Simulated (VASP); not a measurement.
Computed with HSE06 screened hybrid, VASP's PBE PAW potentials (set 64) (plane waves; VASP).

VASP input:

### KPOINTS
```
Automatic mesh
0
Gamma
4 4 2
0 0 0
```

INCAR:
```
! general
SYSTEM   = ZrSe2
PREC     = Accurate
ENCUT    = 300
LREAL    = .False.
LASPH    = .True.
ISYM     = 3

! electronic loop
EDIFF    = 1E-6
NELM     = 100
ALGO     = Normal
LMAXMIX  = 4

! smearing
ISMEAR   = -1
SIGMA    = 0.05

! functional
GGA      = PE
LHFCALC  = .True.
AEXX     = 0.25
HFSCREEN = 0.2
PRECFOCK = Fast

! ions
ISIF     = 2

! output
LWAVE    = .False.
LCHARG   = .False.
```

**POSCAR**
```
ZrSe2
1
    3.8835620000     0.0000000000     0.0000000000
   -1.9417810000     3.3632640000     0.0000000000
    0.0000000000     0.0000000000     6.5215080000
Zr Se
1 2
Direct
  0.0000000000   0.0000000000   0.0000000000
  0.6666670000   0.3333330000   0.7558800000
  0.3333330000   0.6666670000   0.2441200000
```

POTCAR, in this order: Zr_sv Se (PBE.64 set). Program: vasp_std.

The run wrote:

File OSZICAR:
```
       N       E                     dE             d eps       ncg     rms          rms(c)
DAV:   1    -0.171343206087E+04   -0.17134E+04   -0.86988E+03   264   0.889E+02
DAV:   2    -0.186057970923E+04   -0.14715E+03   -0.14533E+03   344   0.255E+02
DAV:   3    -0.186833246465E+04   -0.77528E+01   -0.77451E+01   472   0.538E+01
DAV:   4    -0.186840747725E+04   -0.75013E-01   -0.75001E-01   320   0.560E+00
DAV:   5    -0.260335077039E+02    0.18424E+04   -0.75074E+00   264   0.217E+01    0.133E+01
DAV:   6    -0.230994530553E+02    0.29341E+01   -0.80385E+00   264   0.162E+01    0.725E+00
DAV:   7    -0.233107383367E+02   -0.21129E+00   -0.28657E+00   336   0.759E+00    0.406E+00
DAV:   8    -0.232938284963E+02    0.16910E-01   -0.18056E-01   352   0.262E+00    0.214E+00
DAV:   9    -0.232722357272E+02    0.21593E-01   -0.14478E-01   328   0.190E+00    0.961E-01
DAV:  10    -0.232762271559E+02   -0.39914E-02   -0.19074E-02   344   0.729E-01    0.515E-01
DAV:  11    -0.232747441772E+02    0.14830E-02   -0.23633E-03   352   0.334E-01    0.299E-01
DAV:  12    -0.232746398842E+02    0.10429E-03   -0.14700E-03   336   0.214E-01    0.164E-01
DAV:  13    -0.232746260358E+02    0.13848E-04   -0.15363E-04   392   0.956E-02    0.882E-02
DAV:  14    -0.232746120507E+02    0.13985E-04   -0.85442E-05   360   0.598E-02    0.498E-02
DAV:  15    -0.232746205038E+02   -0.84531E-05   -0.23587E-05   344   0.305E-02    0.313E-02
DAV:  16    -0.232746252798E+02   -0.47760E-05   -0.39357E-06   344   0.162E-02    0.203E-02
DAV:  17    -0.232746282457E+02   -0.29658E-05   -0.19727E-06   280   0.106E-02    0.131E-02
DAV:  18    -0.232746299708E+02   -0.17251E-05   -0.78183E-07   240   0.742E-03    0.872E-03
DAV:  19    -0.232746309030E+02   -0.93222E-06   -0.36861E-07   248   0.488E-03
   1 F= -.23274631E+02 E0= -.23274630E+02  d E =-.110504E-05
```

### OUTCAR
```
------------------------ aborting loop because EDIFF is reached ----------------------------------------
  FORCE on cell =-STRESS in cart. coord.  units (eV):
  Direction    XX          YY          ZZ          XY          YZ          ZX
  --------------------------------------------------------------------------------------
  Total       -2.4509954     -2.4509964     -2.1790521      0.0000000      0.0000000      0.0000000
  in kB      -46.1013717    -46.1013895    -40.9863239      0.0000000      0.0000000      0.0000000
  external PRESSURE =     -44.3963617 kB  Pullay stress =       0.0000000 kB
  volume of cell :       85.18
      direct lattice vectors                 reciprocal lattice vectors
     3.883562000  0.000000000  0.000000000     0.257495567  0.148665106  0.000000000
    -1.941781000  3.363264000  0.000000000     0.000000000  0.297330213  0.000000000
     0.000000000  0.000000000  6.521508000     0.000000000  0.000000000  0.153338768
  FREE ENERGIE OF THE ION-ELECTRON SYSTEM (eV)
  ---------------------------------------------------
  free  energy   TOTEN  =       -23.2746309030 eV

  energy  without entropy=      -23.2746297980  energy(sigma->0) =      -23.27463035

  exchange ACFDT corr.  =         0.00000000  see jH, gK, PRB 81, 115126
```
(Selected blocks of OUTCAR.)

### OUTCAR
```
 val. band max:        2.7822885892   @ k =   0.0000   0.0000   0.0000

 cond. band min:       4.0096821421   @ k =   0.5000   0.0000   0.5000


 Fermi energy:         3.3891434421

 k-point     1 :       0.0000    0.0000    0.0000
  band No.  band energies     occupation
      1     -50.4182      2.00000
      2     -27.0250      2.00000
      3     -26.9102      2.00000
      4     -26.9098      2.00000
      5     -11.2174      2.00000
      6     -10.0852      2.00000
      7      -1.8157      2.00000
      8       0.0868      2.00000
      9       0.0869      2.00000
     10       2.7055      2.00000
     11       2.7823      1.99999
     12       2.7823      1.99999
     13       4.6977      0.00000
     14       4.6977      0.00000
     15       5.2353      0.00000
     16       7.8366      0.00000

 k-point     2 :       0.2500    0.0000    0.0000
  band No.  band energies     occupation
      1     -50.4132      2.00000
      2     -27.0084      2.00000
      3     -26.9922      2.00000
      4     -26.9285      2.00000
      5     -10.7364      2.00000
      6     -10.1019      2.00000
      7      -1.0794      2.00000
      8      -0.4515      2.00000
      9       0.1339      2.00000
     10       0.2859      2.00000
     11       1.7846      2.00000
     12       2.2182      2.00000
     13       4.4803      0.00000
     14       5.7510      0.00000
     15       5.9577      0.00000
     16       7.5663      0.00000

 k-point     3 :       0.5000    0.0000    0.0000
  band No.  band energies     occupation
      1     -50.4081      2.00000
      2     -27.0742      2.00000
      3     -26.9906      2.00000
      4     -26.9469      2.00000
      5     -10.2710      2.00000
      6     -10.0210      2.00000
      7      -1.8236      2.00000
      8      -0.2975      2.00000
      9       0.2116      2.00000
     10       0.2676      2.00000
     11       0.8019      2.00000
     12       1.4772      2.00000
     13       4.1437      0.00000
...
```

At this cut-off the stress carries a Pulay error, which pulls relaxed volumes low.

The structure comes from a computed database's ZrSe2 entry; how it stands against other phases isn't given here. The cell was not relaxed at this level. The k-mesh is coarse (spacing up to 0.48 per Å, 2π included), so the numbers may not be converged in it. The run is one of a series of settings (KPOINTS 4×4×2 Γ-centred mesh against the base run), some of them coarse on purpose.
